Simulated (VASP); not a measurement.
# Adsorption sites of N on Ta(100), part 4 of 6

Which site of Ta(100) does N prefer, and what does it do to the work function?

VASP 6.6.1, plane waves and PAW; the level of theory is named at each step.

So far. Step 6 (Relaxing the atoms): The run ended after 4 ionic steps, 0.018 eV below its first step, once the forces on the free atoms met EDIFFG = -0.03. Step 6 (Relaxing the atoms): Energy at zero smearing: -16.62505 eV.

### Step 7. Relaxing the adsorbate, site ontop

This step: PBE; plane waves and PAW (Ta, N) (VASP 6.6.1).

System of this step: Ta16N (Ta(100)). The cell holds 17 atoms: 16 Ta and 1 N. Its edges and angles: a = 6.620 Å, b = 6.620 Å, c = 19.965 Å, α = 90.0°, β = 90.0°, γ = 90.0°. It derives from Ta. N over the ontop site of Ta(100). Vacuum lies along c.

The adsorbate starts over a high-symmetry site, and it relaxes with the upper layers within that symmetry.

Contents of INCAR:

```
SYSTEM = Ta16N
PREC = Normal
ENCUT = 440
EDIFF = 1E-05
NELM = 120
ISMEAR = 1
SIGMA = 0.15
LREAL = Auto
ALGO = Fast
GGA = PE
NBANDS = 59
LASPH = .TRUE.
LORBIT = 11
LWAVE = .FALSE.
LCHARG = .FALSE.
KPAR = 2
NCORE = 2
IBRION = 2
NSW = 50
ISIF = 2
EDIFFG = -0.03
POTIM = 0.4
MAXMIX = 40
IDIPOL = 3
LDIPOL = .TRUE.
DIPOL = 0.5 0.5 0.51
```

Contents of POSCAR:

```
Ta16N
1.0
    6.6200000000      0.0000000000      0.0000000000
    0.0000000000      6.6200000000      0.0000000000
    0.0000000000      0.0000000000     19.9650000000
Ta N
16 1
Selective dynamics
Direct
    0.2500000000      0.2500000000      0.3756574000  F F F
    0.7500000000      0.2500000000      0.3756574000  F F F
    0.2500000000      0.7500000000      0.3756574000  F F F
    0.7500000000      0.7500000000      0.3756574000  F F F
    0.0000000000      0.0000000000      0.4585524700  F F F
    0.5000000000      0.0000000000      0.4585524700  F F F
    0.0000000000      0.5000000000      0.4585524700  F F F
    0.5000000000      0.5000000000      0.4585524700  F F F
    0.2500000000      0.2500000000      0.5409348600  T T T
    0.7500000000      0.2500000000      0.5409348600  T T T
    0.2500000000      0.7500000000      0.5409348600  T T T
    0.7500000000      0.7500000000      0.5409348600  T T T
    0.0000000000      0.0000000000      0.6148456000  T T T
    0.5000000000      0.0000000000      0.6148456000  T T T
    0.0000000000      0.5000000000      0.6148456000  T T T
    0.5000000000      0.5000000000      0.6148456000  T T T
    0.0000000000      0.0000000000      0.7100121400  T T T
```

Contents of KPOINTS:

```
Automatic mesh
0
Gamma
4 4 1
0 0 0
```

The projector-augmented-wave data sets are Ta and N (PBE family, release 64).

On the command line:

```sh
$ mpirun -np 4 vasp_std
```

The program printed:

```text
[banner, memory and clock lines left out]
running    4 mpi-ranks, on    1 nodes
 distrk:  each k-point on    2 cores,    2 groups
 distr:  one band on    2 cores,    1 groups

 POSCAR found type information on POSCAR TaN
 POSCAR found :  2 types and      17 ions
 LDA part: xc-table for (Slater+PW92), standard interpolation
 POSCAR, INCAR and KPOINTS ok, starting setup
 FFT: planning ... GRIDC
 FFT: planning ... GRID_SOFT
 FFT: planning ... GRID
 WAVECAR not read
 entering main loop
       N       E                     dE             d eps       ncg     rms          rms(c)
DAV:   1     0.333860172002E+03    0.33386E+03   -0.25736E+04   708   0.942E+02
DAV:   2    -0.133706035398E+03   -0.46757E+03   -0.43795E+03  1053   0.176E+02
DAV:   3    -0.200799020696E+03   -0.67093E+02   -0.64608E+02   848   0.694E+01
DAV:   4    -0.206458984222E+03   -0.56600E+01   -0.55251E+01  1184   0.190E+01
DAV:   5    -0.206626831823E+03   -0.16785E+00   -0.16632E+00  1112   0.346E+00    0.526E+01
RMM:   6    -0.231168092909E+03   -0.24541E+02   -0.30782E+02   944   0.281E+01    0.350E+01
RMM:   7    -0.264413655204E+03   -0.33246E+02   -0.27854E+02   937   0.289E+01    0.304E+01
RMM:   8    -0.190340778433E+03    0.74073E+02   -0.87392E+01   773   0.197E+01    0.180E+01
RMM:   9    -0.185254368175E+03    0.50864E+01   -0.26007E+01   834   0.120E+01    0.941E+00
RMM:  10    -0.181904796650E+03    0.33496E+01   -0.88676E+00   885   0.623E+00    0.423E+00
RMM:  11    -0.181871433102E+03    0.33364E-01   -0.34316E+00  1003   0.326E+00    0.280E+00
RMM:  12    -0.181838859332E+03    0.32574E-01   -0.55575E-01   974   0.143E+00    0.213E+00
RMM:  13    -0.181920670217E+03   -0.81811E-01   -0.48589E-01   853   0.162E+00    0.231E+00
RMM:  14    -0.181773253955E+03    0.14742E+00   -0.54982E-01   901   0.147E+00    0.571E-01
RMM:  15    -0.181787972358E+03   -0.14718E-01   -0.17205E-01  1027   0.777E-01    0.640E-01
RMM:  16    -0.181783309930E+03    0.46624E-02   -0.20877E-02   915   0.313E-01    0.329E-01
RMM:  17    -0.181783608489E+03   -0.29856E-03   -0.38944E-02   890   0.368E-01    0.201E-01
RMM:  18    -0.181783119419E+03    0.48907E-03   -0.58594E-03   933   0.181E-01    0.110E-01
RMM:  19    -0.181783159762E+03   -0.40343E-04   -0.15300E-03   869   0.881E-02    0.430E-02
RMM:  20    -0.181783553962E+03   -0.39420E-03   -0.11316E-03   962   0.631E-02    0.306E-02
RMM:  21    -0.181783663302E+03   -0.10934E-03   -0.21736E-04   839   0.396E-02    0.268E-02
RMM:  22    -0.181783804594E+03   -0.14129E-03   -0.54331E-05   826   0.226E-02    0.116E-02
RMM:  23    -0.181783881722E+03   -0.77127E-04   -0.32989E-05   571   0.144E-02    0.829E-03
RMM:  24    -0.181783915781E+03   -0.34059E-04   -0.16148E-05   476   0.102E-02    0.474E-03
RMM:  25    -0.181783929164E+03   -0.13382E-04   -0.56517E-06   437   0.735E-03    0.200E-03
RMM:  26    -0.181783934925E+03   -0.57616E-05   -0.47552E-06   422   0.639E-03
   1 F= -.18178393E+03 E0= -.18179417E+03  d E =-.181784E+03
 curvature:   0.00 expect dE= 0.000E+00 dE for cont linesearch  0.000E+00
 trial: gam= 0.00000 g(F)=  0.139E+01 g(S)=  0.000E+00 ort = 0.000E+00 (trialstep = 0.100E+01)
 search vector abs. value=  0.139E+01
 bond charge predicted
       N       E                     dE             d eps       ncg     rms          rms(c)
DAV:   1    -0.181682045574E+03    0.10188E+00   -0.14174E+02   714   0.379E+01    0.715E+00
RMM:   2    -0.182417822310E+03   -0.73578E+00   -0.41725E+00   745   0.607E+00    0.547E+00
RMM:   3    -0.182037583044E+03    0.38024E+00   -0.25916E+00   826   0.369E+00    0.409E+00
RMM:   4    -0.181724732808E+03    0.31285E+00   -0.59978E-01   790   0.197E+00    0.217E+00
RMM:   5    -0.181710340764E+03    0.14392E-01   -0.43312E-01   933   0.130E+00    0.146E+00
RMM:   6    -0.181690035432E+03    0.20305E-01   -0.59500E-02   915   0.544E-01    0.106E+00
RMM:   7    -0.181666751758E+03    0.23284E-01   -0.18619E-01   942   0.738E-01    0.276E-01
RMM:   8    -0.181666050734E+03    0.70102E-03   -0.13263E-02   872   0.314E-01    0.143E-01
RMM:   9    -0.181666122157E+03   -0.71423E-04   -0.61219E-03   930   0.169E-01    0.174E-01
RMM:  10    -0.181664591782E+03    0.15304E-02   -0.53598E-03   846   0.160E-01    0.985E-02
RMM:  11    -0.181664034884E+03    0.55690E-03   -0.25836E-03   977   0.977E-02    0.844E-02
RMM:  12    -0.181663533041E+03    0.50184E-03   -0.69714E-04   900   0.560E-02    0.438E-02
RMM:  13    -0.181663403629E+03    0.12941E-03   -0.57317E-04   912   0.465E-02    0.215E-02
RMM:  14    -0.181663415286E+03   -0.11657E-04   -0.33585E-04   953   0.367E-02    0.179E-02
RMM:  15    -0.181663395113E+03    0.20173E-04   -0.65619E-05   655   0.202E-02    0.145E-02
RMM:  16    -0.181663406975E+03   -0.11862E-04   -0.21364E-05   496   0.118E-02    0.632E-03
RMM:  17    -0.181663419866E+03   -0.12891E-04   -0.17088E-05   432   0.100E-02    0.359E-03
RMM:  18    -0.181663432831E+03   -0.12965E-04   -0.14027E-05   428   0.904E-03    0.435E-03
RMM:  19    -0.181663442683E+03   -0.98520E-05   -0.64365E-06   412   0.634E-03
   2 F= -.18166344E+03 E0= -.18167754E+03  d E =0.120492E+00
[... from here on, the cycles between the ionic steps are left out ...]
   3 F= -.18219512E+03 E0= -.18220729E+03  d E =-.411188E+00
   4 F= -.18229998E+03 E0= -.18231206E+03  d E =-.104862E+00
   5 F= -.18232913E+03 E0= -.18234119E+03  d E =-.134008E+00
   6 F= -.18236038E+03 E0= -.18237291E+03  d E =-.312458E-01
   7 F= -.18236618E+03 E0= -.18237877E+03  d E =-.370512E-01
   8 F= -.18237974E+03 E0= -.18239208E+03  d E =-.135572E-01
   9 F= -.18240554E+03 E0= -.18241702E+03  d E =-.393594E-01
  10 F= -.18239181E+03 E0= -.18240115E+03  d E =-.256298E-01
  11 F= -.18241046E+03 E0= -.18242123E+03  d E =-.442800E-01
  12 F= -.18241496E+03 E0= -.18242555E+03  d E =-.449599E-02
  13 F= -.18242441E+03 E0= -.18243446E+03  d E =-.139511E-01
  14 F= -.18242516E+03 E0= -.18243450E+03  d E =-.146936E-01
  15 F= -.18242785E+03 E0= -.18243748E+03  d E =-.173869E-01
  16 F= -.18242937E+03 E0= -.18243894E+03  d E =-.151782E-02
  17 F= -.18243263E+03 E0= -.18244203E+03  d E =-.478158E-02
  18 F= -.18243388E+03 E0= -.18244290E+03  d E =-.603030E-02
  19 F= -.18243423E+03 E0= -.18244339E+03  d E =-.638365E-02
  20 F= -.18243386E+03 E0= -.18244295E+03  d E =0.371392E-03
  21 F= -.18243469E+03 E0= -.18244382E+03  d E =-.457593E-03
  22 F= -.18243470E+03 E0= -.18244382E+03  d E =-.466262E-03
 curvature:  -0.46 expect dE=-0.133E-03 dE for cont linesearch -0.114E-06
 trial: gam= 0.16250 g(F)=  0.291E-03 g(S)=  0.000E+00 ort =-0.338E-04 (trialstep = 0.880E+00)
 search vector abs. value=  0.401E-03
 bond charge predicted
       N       E                     dE             d eps       ncg     rms          rms(c)
DAV:   1    -0.182434882902E+03   -0.18591E-03   -0.25691E-02   720   0.529E-01    0.515E-02
RMM:   2    -0.182434761211E+03    0.12169E-03   -0.85406E-04   806   0.750E-02    0.593E-02
RMM:   3    -0.182434753668E+03    0.75432E-05   -0.21814E-04   745   0.412E-02    0.260E-02
RMM:   4    -0.182434825823E+03   -0.72155E-04   -0.25079E-04   771   0.302E-02    0.209E-02
RMM:   5    -0.182434826145E+03   -0.32254E-06   -0.18705E-05   449   0.129E-02
  23 F= -.18243483E+03 E0= -.18244389E+03  d E =-.127804E-03
 trial-energy change:   -0.000128  1 .order   -0.000157   -0.000251   -0.000064
 step:   1.1811(harm=  1.1811)  dis= 0.00206  next Energy=  -182.434867 (dE=-0.168E-03)
 reached required accuracy - stopping structural energy minimisation
```

It took 12 min on 4 MPI ranks of AMD EPYC 7R43, shared host; peak memory 1.5 GiB; 49 min of CPU time.

OUTCAR, selected parts (step 7):

```text
   k-points           NKPTS =      6   k-points in BZ     NKDIM =      6   number of bands    NBANDS=     59

   NELECT =      85.0000    total number of electrons

 dipolmoment           0.000000      0.000000      0.335016 electrons x Angstroem

 E-fermi :  -0.8423

 k-point     1 :       0.0000    0.0000    0.0000
  band No.  band energies     occupation
    ...
     35      -1.2369      2.00127
     36      -1.2369      2.00127
     37      -0.9580      1.96482
     38      -0.8885      1.49509
     39      -0.8621      1.22130
     40      -0.6670     -0.06986
     41      -0.6670     -0.06986
     42      -0.6226     -0.05842
     43      -0.5809     -0.03349
     44      -0.5797     -0.03279
    ...

  Total      -22.0424205    -22.0424205     -6.5441031      0.0000000      0.0000000     -0.0000000
  in kB      -40.3631054    -40.3631054    -11.9832721      0.0000000      0.0000000     -0.0000000
  external PRESSURE =     -30.9031609 kB  Pullay stress =       0.0000000 kB

 POSITION                                       TOTAL-FORCE (eV/Angst)
 -----------------------------------------------------------------------------------
      1.65500      1.65500      7.50000        -0.110024     -0.110024      0.976505
      4.96500      1.65500      7.50000         0.110024     -0.110024      0.976505
      1.65500      4.96500      7.50000        -0.110024      0.110024      0.976505
      4.96500      4.96500      7.50000         0.110024      0.110024      0.976505
      0.00000      0.00000      9.15500         0.000000     -0.000000     -1.244170
      3.31000      0.00000      9.15500        -0.000000     -0.000000     -0.802751
      0.00000      3.31000      9.15500         0.000000     -0.000000     -0.802751
      3.31000      3.31000      9.15500        -0.000000     -0.000000     -1.066534
      1.66029      1.66029     10.78418         0.002728      0.002728     -0.001688
      4.95971      1.66029     10.78418        -0.002728      0.002728     -0.001688
      1.66029      4.95971     10.78418         0.002728     -0.002728     -0.001688
      4.95971      4.95971     10.78418        -0.002728     -0.002728     -0.001688
      0.00000      0.00000     12.59822         0.000000     -0.000000      0.025905
      3.31000      0.00000     12.32644         0.000000      0.000000     -0.002491
      0.00000      3.31000     12.32644         0.000000      0.000000     -0.002491
      3.31000      3.31000     12.20821         0.000000      0.000000     -0.009253
      0.00000      0.00000     14.36553        -0.000000     -0.000000      0.005266
 -----------------------------------------------------------------------------------
    total drift:                                0.000000      0.000000      0.004781

  FREE ENERGIE OF THE ION-ELECTRON SYSTEM (eV)
  ---------------------------------------------------
  free  energy   TOTEN  =      -182.4348261453 eV

  energy  without entropy=     -182.4620078923  energy(sigma->0) =     -182.44388673

 vacuum level on the upper side and lower side of the slab         4.314         2.913

[... 7 parts as in an earlier step ...]

[... 10 further parts left out ...]
```

CONTCAR:

```
Ta16N
   1.00000000000000
     6.6200000000000001    0.0000000000000000    0.0000000000000000
     0.0000000000000000    6.6200000000000001    0.0000000000000000
     0.0000000000000000    0.0000000000000000   19.9649999999999999
  Ta              N
    16     1
Selective dynamics
Direct
     0.2500000000000000    0.2500000000000000    0.3756574000000015   F   F   F
     0.7500000000000000    0.2500000000000000    0.3756574000000015   F   F   F
     0.2500000000000000    0.7500000000000000    0.3756574000000015   F   F   F
     0.7500000000000000    0.7500000000000000    0.3756574000000015   F   F   F
     0.0000000000000000    0.0000000000000000    0.4585524700000008   F   F   F
     0.5000000000000000    0.0000000000000000    0.4585524700000008   F   F   F
     0.0000000000000000    0.5000000000000000    0.4585524700000008   F   F   F
     0.5000000000000000    0.5000000000000000    0.4585524700000008   F   F   F
     0.2507987030015768    0.2507987030015768    0.5401544881057124   T   T   T
     0.7492012969984231    0.2507987030015768    0.5401544881057124   T   T   T
     0.2507987030015768    0.7492012969984231    0.5401544881057124   T   T   T
     0.7492012969984231    0.7492012969984231    0.5401544881057124   T   T   T
     0.0000000000000000    0.0000000000000000    0.6310150442433229   T   T   T
     0.5000000000000000    0.0000000000000000    0.6174024973002700   T   T   T
     0.0000000000000000    0.5000000000000000    0.6174024973002700   T   T   T
     0.5000000000000000    0.5000000000000000    0.6114806277302678   T   T   T
     0.0000000000000000    0.0000000000000000    0.7195355740998819   T   T   T
```

The steps of the relaxation (22 of 23):

```tsv
step	energy less that of the first step (eV)	largest force (eV/Å)
1	0.0000	5.0003
2	0.1205	9.5486
3	-0.4112	1.5257
4	-0.5160	0.7735
5	-0.5452	0.7408
6	-0.5764	0.8237
7	-0.5822	1.3054
8	-0.5958	1.0770
9	-0.6216	0.4190
10	-0.6079	0.8052
11	-0.6265	0.3241
13	-0.6405	0.1473
14	-0.6412	0.2365
15	-0.6439	0.1450
16	-0.6454	0.1290
17	-0.6487	0.1023
18	-0.6499	0.2176
19	-0.6503	0.1810
20	-0.6499	0.2765
21	-0.6508	0.0415
22	-0.6508	0.0532
23	-0.6509	0.0259
```

The atoms that moved most (Å):

```tsv
atom	dx	dy	dz	length
Ta13	0.000	0.000	0.323	0.323
N17	0.000	0.000	0.190	0.190
Ta16	0.000	0.000	-0.067	0.067
Ta14	0.000	0.000	0.051	0.051
Ta15	0.000	0.000	0.051	0.051
Ta12	-0.005	-0.005	-0.016	0.017
Ta11	0.005	-0.005	-0.016	0.017
Ta10	-0.005	0.005	-0.016	0.017
```

Final coordinates:

```xyz
17
Lattice="6.6200 0.0000 0.0000 0.0000 6.6200 0.0000 0.0000 0.0000 19.9650" Properties=species:S:1:pos:R:3
Ta    1.6550    1.6550    7.5000
Ta    4.9650    1.6550    7.5000
Ta    1.6550    4.9650    7.5000
Ta    4.9650    4.9650    7.5000
Ta    0.0000    0.0000    9.1550
Ta    3.3100    0.0000    9.1550
Ta    0.0000    3.3100    9.1550
Ta    3.3100    3.3100    9.1550
Ta    1.6603    1.6603   10.7842
Ta    4.9597    1.6603   10.7842
Ta    1.6603    4.9597   10.7842
Ta    4.9597    4.9597   10.7842
Ta    0.0000    0.0000   12.5982
Ta    3.3100    0.0000   12.3264
Ta    0.0000    3.3100   12.3264
Ta    3.3100    3.3100   12.2082
N     0.0000    0.0000   14.3655
```

Numbers from this step:

```yaml
electronic_cycles: 206
electrons: 85
free_energy_toten: -182.4348 eV
energy_at_zero_smearing: -182.4439 eV
fermi_energy: -0.8423 eV
dipole_moment: 0, 0, 0.3350 e·Å
```

The run ended after 23 ionic steps, 0.651 eV below its first step, once the forces on the free atoms met EDIFFG = -0.03.

[end of part 4 of 6]

[Lines on the potential files, build, host, timing and source positions are cut from VASP's logs without a mark.]

[Logs are printed without paths, hosts, clocks, repeated set-up lines and the standing remarks that a program may print on its own settings, such as how far it seeks lower states.]

[Hosts, paths, dates, database ids (printed as entryN), source tags and the programs' standing remarks are cut or masked in the printed files.]

[Runs that stopped without an error message from VASP are left out.]

[In band tables of VASP the shares of atoms and orbitals are scaled to a sum of 1 inside the atoms' spheres.]
